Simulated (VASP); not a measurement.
Method: rev-vdW-DF2, VASP's PBE PAW potentials (set 64) (plane waves; VASP).

Input for VASP

### INCAR
```
SYSTEM = Ni3Fe
PREC = Accurate; ENCUT = 520; LREAL = .FALSE.
LASPH = .TRUE.; ICHARG = 11
EDIFF = 1E-7; NELM = 100; ALGO = Normal
LMAXMIX = 4
ISMEAR = 0; SIGMA = 0.05
GGA = MK; LUSE_VDW = .TRUE.; AGGAC = 0.0
PARAM1 = 0.1234568; PARAM2 = 0.7114; ZAB_VDW = -1.8867
MAGMOM = 2.8 3*0.6
ISPIN = 2
LWAVE = .FALSE.; LCHARG = .FALSE.; LORBIT = 11
```

File KPOINTS:
```
k-points along high-symmetry lines
15
Line-mode
Reciprocal
  0.000000   0.000000   0.000000 ! GAMMA
  0.000000   0.500000   0.000000 ! X

  0.000000   0.500000   0.000000 ! X
  0.500000   0.500000   0.000000 ! M

  0.500000   0.500000   0.000000 ! M
  0.000000   0.000000   0.000000 ! GAMMA

  0.000000   0.000000   0.000000 ! GAMMA
  0.500000   0.500000   0.500000 ! R

  0.500000   0.500000   0.500000 ! R
  0.000000   0.500000   0.000000 ! X

  0.500000   0.500000   0.500000 ! R
  0.500000   0.500000   0.000000 ! M
```

File POSCAR:
```
Ni3Fe
1.0
  3.5147503125   0.0000000000   0.0000000000
  0.0000000000   3.5147503125   0.0000000000
  0.0000000000   0.0000000000   3.5147503125
Fe Ni
1 3
Cartesian
  0.0000000000   0.0000000000   0.0000000000
  0.0000000000   1.7573751562   1.7573751562
  1.7573751562   0.0000000000   1.7573751562
  1.7573751562   1.7573751562   0.0000000000
```

POTCAR, in this order: Fe Ni (PBE.64 set). Program: vasp_std. Read from the step before: CHGCAR.

The resulting files:

File OUTCAR:
```
 ion  position               nearest neighbor table
   1  0.000  0.000  0.000-   2 2.49   3 2.49   4 2.49   2 2.49   3 2.49   2 2.49   4 2.49   2 2.49
                             3 2.49   4 2.49   3 2.49   4 2.49
   2  0.000  0.500  0.500-   1 2.49   3 2.49   4 2.49   1 2.49   4 2.49   1 2.49   3 2.49   1 2.49
                             3 2.49   4 2.49   4 2.49   3 2.49
   3  0.500  0.000  0.500-   1 2.49   2 2.49   4 2.49   1 2.49   4 2.49   2 2.49   4 2.49   4 2.49
                             1 2.49   2 2.49   1 2.49   2 2.49
   4  0.500  0.500  0.000-   1 2.49   2 2.49   3 2.49   2 2.49   3 2.49   1 2.49   3 2.49   3 2.49
                             1 2.49   2 2.49   2 2.49   1 2.49
  LATTYP: Found a simple cubic cell.
 ALAT       =     3.5147503125
 Subroutine PRICEL returns:
 Original cell was already a primitive cell.
 Subroutine GETGRP returns: Found 48 space group operations
The static configuration has the point symmetry O_h .
The dynamic configuration has the point symmetry O_h .
The overall configuration has the point symmetry O_h .
 Subroutine INISYM returns: Found 48 space group operations
   k-points           NKPTS =     90   k-points in BZ     NKDIM =     90   number of bands    NBANDS=     25
   number of dos      NEDOS =    301   number of ions     NIONS =      4
   total plane-waves  NPLWV =  21952
   dimension x,y,z NGX =    28 NGY =   28 NGZ =   28
   dimension x,y,z NGXF=    56 NGYF=   56 NGZF=   56
   ions per type =               1   3
   PREC   = accura    normal or accurate (medium, high low for compatibility)
   ISTART =      0    job   : 0-new  1-cont  2-samecut
   ICHARG =     11    charge: 1-file 2-atom 10-const
   ISPIN  =      2    spin polarized calculation?
   LNONCOLLINEAR =      F non collinear calculations
   LSORBIT =      F    spin-orbit coupling
   INIWAV =      1    electr: 0-lowe 1-rand  2-diag
   ENCUT  =  520.0 eV  38.22 Ry    6.18 a.u.   6.54  6.54  6.54*2*pi/ulx,y,z
   NELM   =    100;   NELMIN=  2; NELMDL= -5     # of ELM steps
   EDIFF  = 0.1E-06   stopping-criterion for ELM
   LREAL  =      F    real-space projection
   NLSPLINE    = F    spline interpolate recip. space projectors
   LMAXMIX     =    4 max onsite mixed and CHGCAR
   VOSKOWN=      0    Vosko Wilk Nusair interpolation
   EDIFFG = 0.1E-05   stopping-criterion for IOM
   NSW    =      0    number of steps for IOM
   NBLOCK =      1;   KBLOCK =      1    inner block; outer block
   IBRION =     -1    ionic relax: 0-MD 1-quasi-New 2-CG
   NFREE  =      0    steps in history (QN), initial steepest desc. (CG)
   ISIF   =      2    stress and relaxation
   ISYM   =      2    0-nonsym 1-usesym 2-fastsym
   TEIN   =    0.0    initial temperature
   TEBEG  =    0.0;   TEEND  =   0.0 temperature during run
   SMASS  =  -3.00    Nose mass-parameter (am)
   PSTRESS=    0.0 pullay stress
   NELECT =      38.0000    total number of electrons
   EFERMI =   0.00;   METHOD = LEGACY
   ISMEAR =     0;   SIGMA  =   0.05  broadening in eV -4-tet -1-fermi 0-gaus
   IALGO  =     38    algorithm
   LDIAG  =      T    sub-space diagonalisation (order eigenvalues)
   IMIX   =      4    mixing-type and parameters
     AMIX     =   0.40;   BMIX     =  1.00
     AMIX_MAG =   1.60;   BMIX_MAG =  1.00
     AMIN     =   0.10
   GGA     = MK    functional components
   VOSKOWN =     0    Vosko Wilk Nusair interpolation
   LHFCALC =     F    Hartree Fock is set to
   LHFONE  =     F    Hartree Fock one center treatment
   AEXX    =    0.0000 exact exchange contribution
   LUSE_VDW   =     T    switch on vdW DFT
   IVDW    =     0    specifies the selected vdW correction
   LEPSILON=     F    determine dielectric tensor
   LRPA    =     F    only Hartree local field effects (RPA)
  energy-cutoff  :      520.00
  volume of cell :       43.42
      direct lattice vectors                 reciprocal lattice vectors
     3.514750312  0.000000000  0.000000000     0.284515232  0.000000000  0.000000000
     0.000000000  3.514750312  0.000000000     0.000000000  0.284515232  0.000000000
     0.000000000  0.000000000  3.514750312     0.000000000  0.000000000  0.284515232
 k-point     1 :   0.0000 0.0000 0.0000  plane waves:    1189
 k-point     2 :   0.0000 0.0357 0.0000  plane waves:    1193
...
```

File OSZICAR:
```
       N       E                     dE             d eps       ncg     rms          rms(c)
DAV:   1     0.244882670918E+03    0.24488E+03   -0.17811E+04  9280   0.219E+03
DAV:   2    -0.157158717788E+01   -0.24645E+03   -0.23788E+03  9072   0.366E+02
DAV:   3    -0.140503425342E+02   -0.12479E+02   -0.11802E+02  9306   0.113E+02
DAV:   4    -0.142317630188E+02   -0.18142E+00   -0.18096E+00 10058   0.134E+01
DAV:   5    -0.142370721314E+02   -0.53091E-02   -0.53086E-02 12322   0.182E+00
DAV:   6    -0.142372048637E+02   -0.13273E-03   -0.13273E-03 10878   0.268E-01
DAV:   7    -0.142372078130E+02   -0.29492E-05   -0.29490E-05 12537   0.361E-02
DAV:   8    -0.142372078394E+02   -0.26435E-07   -0.27424E-07  8140   0.430E-03
   1 F= -.14237208E+02 E0= -.14234842E+02  d E =-.473163E-02  mag=     4.5925
```

**OUTCAR**
```



 magnetization (x)

# of ion       s       p       d       tot
------------------------------------------
    1        0.008   0.005   2.822   2.835
    2       -0.019  -0.033   0.714   0.662
    3       -0.019  -0.033   0.714   0.662
    4       -0.019  -0.033   0.714   0.662
--------------------------------------------------
tot         -0.048  -0.094   4.962   4.821
```
(Selected blocks of OUTCAR.)

OUTCAR:
```
 val. band max:        8.8094732159   @ k =   0.5000   0.5000   0.3929

 cond. band min:       8.8171087368   @ k =   0.2857   0.2857   0.2857



 spin component 1

 k-point     1 :       0.0000    0.0000    0.0000
  band No.  band energies     occupation
      1      -0.4555      1.00000
      2       3.3912      1.00000
      3       3.3912      1.00000
      4       4.0099      1.00000
      5       4.1301      1.00000
      6       4.1301      1.00000
      7       4.1301      1.00000
      8       6.0558      1.00000
      9       6.0558      1.00000
     10       6.0558      1.00000
     11       7.1370      1.00000
     12       7.1370      1.00000
     13       7.9566      1.00000
     14       7.9566      1.00000
     15       7.9928      1.00000
     16       8.1179      1.00000
     17       8.1179      1.00000
     18       8.1179      1.00000
     19       8.1962      1.00000
     20       8.1962      1.00000
     21       8.1962      1.00000
     22      11.0568      0.00000
     23      11.0568      0.00000
     24      11.0568      0.00000
     25      17.8639      0.00000

 k-point     2 :       0.0000    0.0357    0.0000
  band No.  band energies     occupation
      1      -0.4386      1.00000
      2       3.3970      1.00000
      3       3.3995      1.00000
      4       4.0163      1.00000
      5       4.1353      1.00000
      6       4.1361      1.00000
      7       4.1361      1.00000
      8       6.0495      1.00000
      9       6.0605      1.00000
     10       6.0605      1.00000
     11       7.1306      1.00000
     12       7.1390      1.00000
     13       7.9488      1.00000
     14       7.9527      1.00000
     15       7.9873      1.00000
     16       8.0871      1.00000
     17       8.0871      1.00000
     18       8.1179      1.00000
     19       8.1746      1.00000
     20       8.1746      1.00000
     21       8.1962      1.00000
     22      10.9623      0.00000
...
```

The density is held fixed in this step, so its total energy and stress have no physical meaning. The occupations and magnetic moments are summed over the k-points of the path alone, not a full mesh, so they are no measure of the crystal's moment. The crystal is a metal: the small distance between the printed band edges comes from the finite sampling of the path and is no gap.

The compound is Ni3Fe in the L1_2 structure. It was relaxed first.
